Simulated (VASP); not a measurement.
A VASP 6.6.1 single-point calculation on Li₃Bi

INCAR

```
EDIFF = 1E-8
LWAVE = .FALSE.
PREC = Accurate
IBRION = -1
NSW = 0
LREAL = .FALSE.
NBANDS = 20
ISYM = -1
ISMEAR = -1
METAGGA = MBJ
LASPH = .TRUE.
ISIF = 2
NELM = 55
SIGMA = 0.02
LCHARG = .FALSE.
ENCUT = 520
```

KPOINTS

```
KPOINTS created by Atomic Simulation Environment
0
Gamma
4 4 4
0 0 0
```

POSCAR

```
Li Bi
 1.0000000000000000
    -0.0000000000000000    3.3506946163408573    3.3506946163408573
     3.3506946163408573   -0.0000000000000000    3.3506946163408573
     3.3506946163408573    3.3506946163408573    0.0000000000000000
 Li  Bi
   3   1
Cartesian
  1.6753473081704287  1.6753473081704287  1.6753473081704287
  5.0260419245112864  5.0260419245112864  5.0260419245112864
  3.3506946163408573  3.3506946163408573  3.3506946163408573
  0.0000000000000000 -0.0000000000000000 -0.0000000000000000
```

The recommended PBE PAW datasets give the neutral cell 24 valence electrons.

Command

```
mpirun -np 1 vasp_std
```

OSZICAR

```
N       E                     dE             d eps       ncg     rms          rms(c)
DAV:   1     0.139696900988E+04    0.13970E+04   -0.11631E+04  2560   0.131E+03
DAV:   2     0.121598958079E+04   -0.18098E+03   -0.17641E+03  2624   0.355E+02
DAV:   3     0.119631320445E+04   -0.19676E+02   -0.19512E+02  4496   0.959E+01
DAV:   4     0.119412324816E+04   -0.21900E+01   -0.21749E+01  3832   0.263E+01
DAV:   5     0.119400648149E+04   -0.11677E+00   -0.11672E+00  3940   0.561E+00    0.201E+00
DAV:   6     0.119329242763E+04   -0.71405E+00   -0.44927E+00  3672   0.166E+01    0.158E+00
DAV:   7     0.119350326858E+04    0.21084E+00   -0.44877E-01  3984   0.408E+00    0.125E+00
DAV:   8     0.119382548169E+04    0.32221E+00   -0.23813E-01  3472   0.340E+00    0.780E-01
DAV:   9     0.119426469219E+04    0.43921E+00   -0.28203E-01  4368   0.270E+00    0.442E-01
DAV:  10     0.119418096942E+04   -0.83723E-01   -0.19225E-01  3908   0.417E+00    0.426E-01
...
DAV:  33     0.119450453025E+04   -0.11602E-07   -0.20227E-11  1760   0.298E-05    0.866E-07
DAV:  34     0.119450452986E+04   -0.39366E-06   -0.83887E-12  1756   0.188E-05    0.771E-07
DAV:  35     0.119450452995E+04    0.92295E-07   -0.67421E-12  1760   0.144E-05    0.584E-07
DAV:  36     0.119450452945E+04   -0.49955E-06   -0.54537E-12  1760   0.752E-06    0.206E-07
DAV:  37     0.119450452964E+04    0.18984E-06   -0.14995E-12  1760   0.585E-06    0.365E-07
DAV:  38     0.119450452942E+04   -0.21589E-06   -0.19142E-12  1748   0.365E-06    0.662E-08
DAV:  39     0.119450452929E+04   -0.13278E-06   -0.30233E-12  1728   0.242E-06    0.129E-07
DAV:  40     0.119450452935E+04    0.56910E-07   -0.43427E-12  1724   0.183E-06    0.595E-08
DAV:  41     0.119450452935E+04    0.10784E-08   -0.35203E-12  1688   0.132E-06
   1 F= 0.11945045E+04 E0= 0.11945045E+04  d E =-.869900E-11
```

It converged. Results: gap between bands v and c on the k mesh 1.03 eV; least direct gap on the k mesh 1.68 eV. Band v is the last that the valence electrons fill when counted band by band, and c is the next.

The MBJ potential has no energy functional, so only its levels carry meaning.

On sound settings PBE gives a gap of 0.39 eV on its mesh and a pressure of 0.2 GPa for the intended cell.

The run took about 3.8 min on one core of a shared host (Intel Xeon Platinum 8488C) and held 0.27 GiB at most.
